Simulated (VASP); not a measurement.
# TlSbTe3 (perovskite type (invented)) (Pm-3m) in VASP: single point with PBE

Aim: the single point of TlSbTe3 (perovskite type (invented)) with PBE.

All numbers are computed with VASP 6.6.1; they aren't measurements. Logs are shortened: lines on timing, memory, paths and dates and some standing lists are left out, and cuts for length are marked.

### Step 1. The cell of the first run

The structure is cubic, space group Pm-3m (No. 221). The conventional cell has a = 6.120 Å, b = 6.120 Å, c = 6.120 Å, α = 90.00°, β = 90.00°, γ = 90.00°. Tl (site symmetry m-3m) has 12 Te at 4.33 Å and 8 Sb at 5.30 Å within 5.7 Å. Sb (site symmetry m-3m) has 6 Te at 3.06 Å within 4.0 Å. Within 4.0 Å of Te (site symmetry 4/mmm) lie 2 Sb at 3.06 Å.

### Step 2. Single point, PBE

The input, INCAR:

```
SYSTEM = TlSbTe3
ALGO = Normal
EDIFF = 1E-6
ENCUT = 520
GGA = PE
ISIF = 2
ISMEAR = 0
LASPH = .TRUE.
LCHARG = .FALSE.
LREAL = .FALSE.
LWAVE = .FALSE.
NBANDS = 26
NELM = 80
PREC = Accurate
SIGMA = 0.1
```

The input, KPOINTS:

```
k-points
0
G
  4 4 4
  0 0 0
```

The input, POSCAR:

```
TlSbTe3
1.0
    6.1200000000      0.0000000000      0.0000000000
    0.0000000000      6.1200000000      0.0000000000
    0.0000000000      0.0000000000      6.1200000000
Tl Sb Te
1 1 3
Direct
    0.0000000000      0.0000000000      0.0000000000
    0.5000000000      0.5000000000      0.5000000000
    0.5000000000      0.5000000000      0.0000000000
    0.5000000000      0.0000000000      0.5000000000
    0.0000000000      0.5000000000      0.5000000000
```

Potentials or basis: VASP PAW PBE potentials, release 64 (Tl_d, Sb, Te).

Run with:

```bash
cat potpaw_PBE.64/Tl_d/POTCAR potpaw_PBE.64/Sb/POTCAR potpaw_PBE.64/Te/POTCAR > POTCAR
mpirun -np 1 vasp_std > vasp.out
```

OUTCAR:

```text
SYSTEM = TlSbTe3
   EDIFF = 1E-6
   ENCUT = 520
   GGA = PE
   ISIF = 2
   ISMEAR = 0
   LASPH = .TRUE.
   LREAL = .FALSE.
   NELM = 80
   PREC = Accurate

 ion  position               nearest neighbor table
   1  0.000  0.000  0.000-
   2  0.500  0.500  0.500-   3 3.06   4 3.06   5 3.06   3 3.06   4 3.06   5 3.06
   3  0.500  0.500  0.000-   2 3.06   2 3.06
   4  0.500  0.000  0.500-   2 3.06   2 3.06
   5  0.000  0.500  0.500-   2 3.06   2 3.06

  LATTYP: Found a simple cubic cell.
 ALAT       =     6.1200000000

  Lattice vectors:

 A1 = (   6.1200000000,   0.0000000000,   0.0000000000)
 A2 = (   0.0000000000,   6.1200000000,   0.0000000000)
 A3 = (   0.0000000000,   0.0000000000,   6.1200000000)

Analysis of symmetry for initial positions (statically):
=====================================================================
 Subroutine PRICEL returns:
 Original cell was already a primitive cell.

 Routine SETGRP: Setting up the symmetry group for a
 simple cubic supercell.

 Subroutine GETGRP returns: Found 48 space group operations
 (whereof 48 operations were pure point group operations)
 out of a pool of 48 trial point group operations.

The static configuration has the point symmetry O_h .

Analysis of symmetry for dynamics (positions and initial velocities):
=====================================================================
 Subroutine PRICEL returns:
 Original cell was already a primitive cell.

 Routine SETGRP: Setting up the symmetry group for a
 simple cubic supercell.

 Subroutine GETGRP returns: Found 48 space group operations
 (whereof 48 operations were pure point group operations)
 out of a pool of 48 trial point group operations.

The dynamic configuration has the point symmetry O_h .

 Subroutine INISYM returns: Found 48 space group operations
 (whereof 48 operations are pure point group operations),
 and found     1 'primitive' translations

----------------------------------------------------------------------------------------

                                     Primitive cell

  volume of cell :     229.2209

  direct lattice vectors                    reciprocal lattice vectors
     6.120000000  0.000000000  0.000000000     0.163398693  0.000000000  0.000000000
     0.000000000  6.120000000  0.000000000     0.000000000  0.163398693  0.000000000
     0.000000000  0.000000000  6.120000000     0.000000000  0.000000000  0.163398693

  length of vectors
     6.120000000  6.120000000  6.120000000     0.163398693  0.163398693  0.163398693

  position of ions in fractional coordinates (direct lattice)
     0.000000000  0.000000000  0.000000000
     0.500000000  0.500000000  0.500000000
     0.500000000  0.500000000  0.000000000
     0.500000000  0.000000000  0.500000000
     0.000000000  0.500000000  0.500000000

  ion indices of the primitive-cell ions
   primitive index   ion index
                 1           1
                 2           2
                 3           3
                 4           4
                 5           5

----------------------------------------------------------------------------------------

 KPOINTS: k-points

Automatic generation of k-mesh.
 Grid dimensions read from file:
 generate k-points for:    4    4    4

 Generating k-lattice:

  Cartesian coordinates                     Fractional coordinates (reciprocal lattice)
     0.040849673  0.000000000  0.000000000     0.250000000  0.000000000  0.000000000
     0.000000000  0.040849673  0.000000000     0.000000000  0.250000000  0.000000000
     0.000000000  0.000000000  0.040849673     0.000000000  0.000000000  0.250000000

  Length of vectors
     0.040849673  0.040849673  0.040849673

  Shift w.r.t. Gamma in fractional coordinates (k-lattice)
     0.000000000  0.000000000  0.000000000

 Subroutine IBZKPT returns following result:
 ===========================================

 Found     10 irreducible k-points:

 Following reciprocal coordinates:
            Coordinates               Weight
  0.000000  0.000000  0.000000      1.000000
  0.250000  0.000000  0.000000      6.000000
  0.500000  0.000000  0.000000      3.000000
  0.250000  0.250000  0.000000     12.000000
  0.500000  0.250000  0.000000     12.000000
  0.500000  0.500000  0.000000      3.000000
  0.250000  0.250000  0.250000      8.000000
  0.500000  0.250000  0.250000     12.000000
  0.500000  0.500000  0.250000      6.000000
  0.500000  0.500000  0.500000      1.000000
   k-points           NKPTS =     10   k-points in BZ     NKDIM =     10   number of bands    NBANDS=     26
   number of dos      NEDOS =    301   number of ions     NIONS =      5
   total plane-waves  NPLWV = 110592
   dimension x,y,z NGX =    48 NGY =   48 NGZ =   48
   dimension x,y,z NGXF=    96 NGYF=   96 NGZF=   96
   ions per type =               1   1   3
   NGX,Y,Z   is equivalent  to a cutoff of  13.04, 13.04, 13.04 a.u.
   NGXF,Y,Z  is equivalent  to a cutoff of  26.08, 26.08, 26.08 a.u.
 SYSTEM =  TlSbTe3
   PREC   = accura    normal or accurate (medium, high low for compatibility)
   ISTART =      0    job   : 0-new  1-cont  2-samecut
   ICHARG =      2    charge: 1-file 2-atom 10-const
   ISPIN  =      1    spin polarized calculation?
   LNONCOLLINEAR =      F non collinear calculations
   LSORBIT =      F    spin-orbit coupling
   LASPH  =      T    aspherical Exc in radial PAW
   ENCUT  =  520.0 eV  38.22 Ry    6.18 a.u.  11.38 11.38 11.38*2*pi/ulx,y,z
   NELM   =     80;   NELMIN=  2; NELMDL= -5     # of ELM steps
   EDIFF  = 0.1E-05   stopping-criterion for ELM
   LREAL  =      F    real-space projection
   EDIFFG = 0.1E-04   stopping-criterion for IOM
   NSW    =      0    number of steps for IOM
   IBRION =     -1    ionic relax: 0-MD 1-quasi-New 2-CG
   NFREE  =      0    steps in history (QN), initial steepest desc. (CG)
   ISIF   =      2    stress and relaxation
   ISYM   =      2    0-nonsym 1-usesym 2-fastsym
   POTIM  = 0.5000    time-step for ionic-motion
   TEBEG  =    0.0;   TEEND  =   0.0 temperature during run
   PSTRESS=    0.0 pullay stress
   NELECT =      36.0000    total number of electrons
   NUPDOWN=      -1.0000    fix difference up-down
   EMIN   =  10.00;   EMAX   =-10.00  energy-range for DOS
   EFERMI =   0.00;   METHOD = LEGACY
   ISMEAR =     0;   SIGMA  =   0.10  broadening in eV -4-tet -1-fermi 0-gaus
   EFERMI_NEDOS =   21; number of points for ismear=-14 and -15
   IALGO  =     38    algorithm
   IMIX   =      4    mixing-type and parameters
     AMIX     =   0.40;   BMIX     =  1.00
     AMIX_MAG =   1.60;   BMIX_MAG =  1.00
  volume/ion in A,a.u.               =      45.84       309.37
  Fermi-wavevector in a.u.,A,eV,Ry     =   0.883265  1.669128 10.614676  0.780157
  Thomas-Fermi vector in A             =   2.004008
   LORBIT       =      0    0 simple, 1 ext, 2 COOP (PROOUT), +10 PAW based schemes
   GGA     = PE    functional components
   LHFCALC =     F    Hartree Fock is set to
   AEXX    =    0.0000 exact exchange contribution
   IVDW    =     0    specifies the selected vdW correction
   LEPSILON=     F    determine dielectric tensor
   LRPA    =     F    only Hartree local field effects (RPA)
 non-spin polarized calculation
 Gauss-broadening in eV      SIGMA  =   0.10
  energy-cutoff  :      520.00
  volume of cell :      229.22
 maximum number of plane-waves:      6198
 NGX is ok and might be reduce to    48
   NGX = 23   NGY = 23   NGZ = 23

 number of electron      36.0000004 magnetization

 Free energy of the ion-electron system (eV)
  ---------------------------------------------------
  ext. energy  EPLUGINS =         0.00000000
  ---------------------------------------------------
  free energy    TOTEN  =       -14.36279638 eV

  energy without entropy =      -14.30381148  energy(sigma->0) =      -14.33330393

 E-fermi :   2.3529     XC(G=0):  -7.7608

 val. band max:        2.3174738812   @ k =   0.2500   0.2500   0.0000
 cond. band min:       2.3616303419   @ k =   0.5000   0.2500   0.0000
 fundamental gap:      0.0441564607
 Fermi energy:         2.3528624435

 k-point     1 :       0.0000    0.0000    0.0000
  band No.  band energies     occupation
      1      -9.0238      2.00000
      2      -8.8039      2.00000
      3      -8.8039      2.00000
      4      -8.8005      2.00000
      5      -8.8005      2.00000
      6      -8.8005      2.00000
[... 18 lines left out ...]
     25       7.0570      0.00000
     26       7.4574      0.00000

 k-point     2 :       0.2500    0.0000    0.0000
  band No.  band energies     occupation
      1      -8.8911      2.00000
      2      -8.8030      2.00000
      3      -8.8030      2.00000
      4      -8.8009      2.00000
      5      -8.8009      2.00000
      6      -8.8004      2.00000
[... 18 lines left out ...]
     25       7.5406      0.00000
     26       7.5406      0.00000

 k-point     3 :       0.5000    0.0000    0.0000
  band No.  band energies     occupation
      1      -8.8021      2.00000
      2      -8.8021      2.00000
      3      -8.8013      2.00000
      4      -8.8013      2.00000
      5      -8.8004      2.00000
      6      -8.7097      2.00000
[... 18 lines left out ...]
     25       7.5152      0.00000
     26       7.5152      0.00000

 k-point     4 :       0.2500    0.2500    0.0000
  band No.  band energies     occupation
      1      -8.8128      2.00000
      2      -8.8024      2.00000
      3      -8.8019      2.00000
      4      -8.8009      2.00000
      5      -8.8008      2.00000
      6      -8.7380      2.00000
[... 18 lines left out ...]
     25       7.3945      0.00000
     26       7.9423      0.00000

 k-point     5 :       0.5000    0.2500    0.0000
  band No.  band energies     occupation
      1      -8.8094      2.00000
      2      -8.8017      2.00000
      3      -8.8013      2.00000
      4      -8.8009      2.00000
      5      -8.8008      2.00000
      6      -8.5401      2.00000
[... 18 lines left out ...]
     25       7.3744      0.00000
     26       8.2550      0.00000

 k-point     6 :       0.5000    0.5000    0.0000
  band No.  band energies     occupation
      1      -8.8126      2.00000
      2      -8.8012      2.00000
      3      -8.8012      2.00000
      4      -8.8012      2.00000
      5      -8.7996      2.00000
      6      -8.2785      2.00000
[... 18 lines left out ...]
     25       7.3935      0.00000
     26       9.5580      0.00000

 k-point     7 :       0.2500    0.2500    0.2500
  band No.  band energies     occupation
      1      -8.8081      2.00000
      2      -8.8028      2.00000
      3      -8.8028      2.00000
      4      -8.8010      2.00000
      5      -8.8010      2.00000
      6      -8.5899      2.00000
[... 18 lines left out ...]
     25       5.8434      0.00000
     26       8.0978      0.00000

 k-point     8 :       0.5000    0.2500    0.2500
  band No.  band energies     occupation
      1      -8.8080      2.00000
      2      -8.8039      2.00000
      3      -8.8027      2.00000
      4      -8.8008      2.00000
      5      -8.8002      2.00000
      6      -8.3646      2.00000
[... 18 lines left out ...]
     25       5.7199      0.00000
     26       8.6625      0.00000

 k-point     9 :       0.5000    0.5000    0.2500
  band No.  band energies     occupation
      1      -8.8093      2.00000
      2      -8.8041      2.00000
      3      -8.8041      2.00000
      4      -8.8004      2.00000
      5      -8.7995      2.00000
      6      -8.0640      2.00000
[... 18 lines left out ...]
     25       5.6823      0.00000
     26       9.1416      0.00000

 k-point    10 :       0.5000    0.5000    0.5000
  band No.  band energies     occupation
      1      -8.8070      2.00000
      2      -8.8070      2.00000
      3      -8.8070      2.00000
      4      -8.7995      2.00000
      5      -8.7995      2.00000
      6      -7.5961      2.00000
[... 18 lines left out ...]
     25       5.9905      0.00000
     26       8.7156      0.00000

------------------------ aborting loop because EDIFF is reached ----------------------------------------

  FORCE on cell =-STRESS in cart. coord.  units (eV):
  Direction    XX          YY          ZZ          XY          YZ          ZX
  --------------------------------------------------------------------------------------
  -------------------------------------------------------------------------------------
  Total       -3.7459503     -3.7459503     -3.7459503     -0.0000000     -0.0000000      0.0000000
  in kB      -26.1829353    -26.1829353    -26.1829353     -0.0000000     -0.0000000      0.0000000
  external PRESSURE =     -26.1829353 kB  Pullay stress =       0.0000000 kB

 VOLUME and BASIS-vectors are now :
 -----------------------------------------------------------------------------
  energy-cutoff  :      520.00
  volume of cell :      229.22
      direct lattice vectors                 reciprocal lattice vectors
     6.120000000  0.000000000  0.000000000     0.163398693  0.000000000  0.000000000
     0.000000000  6.120000000  0.000000000     0.000000000  0.163398693  0.000000000
     0.000000000  0.000000000  6.120000000     0.000000000  0.000000000  0.163398693

 POSITION                                       TOTAL-FORCE (eV/Angst)
 -----------------------------------------------------------------------------------
      0.00000      0.00000      0.00000         0.000000      0.000000      0.000000
      3.06000      3.06000      3.06000         0.000000      0.000000      0.000000
      3.06000      3.06000      0.00000         0.000000      0.000000      0.000000
      3.06000      0.00000      3.06000         0.000000      0.000000      0.000000
      0.00000      3.06000      3.06000         0.000000      0.000000      0.000000
 -----------------------------------------------------------------------------------
    total drift:                               -0.000000      0.000000     -0.000000

  FREE ENERGIE OF THE ION-ELECTRON SYSTEM (eV)
  ---------------------------------------------------
  free  energy   TOTEN  =       -14.3627963786 eV

  energy  without entropy=      -14.3038114780  energy(sigma->0) =      -14.33330393
```

Wall time 54 s (1 thread of AMD EPYC 7R43 (Zen 3), shared host); peak memory 0.31 GiB.

What came out:

| Item | Value |
| --- | --- |
| Free energy | -14.3628 eV |
| Pressure | -2.6 GPa |
| Band gap on the k mesh | zero (band 18 reaches 2.78 eV, above the bottom of band 19 at 2.00 eV) |

Caveat: spin-orbit coupling is left out, which moves the levels of the heavy elements.
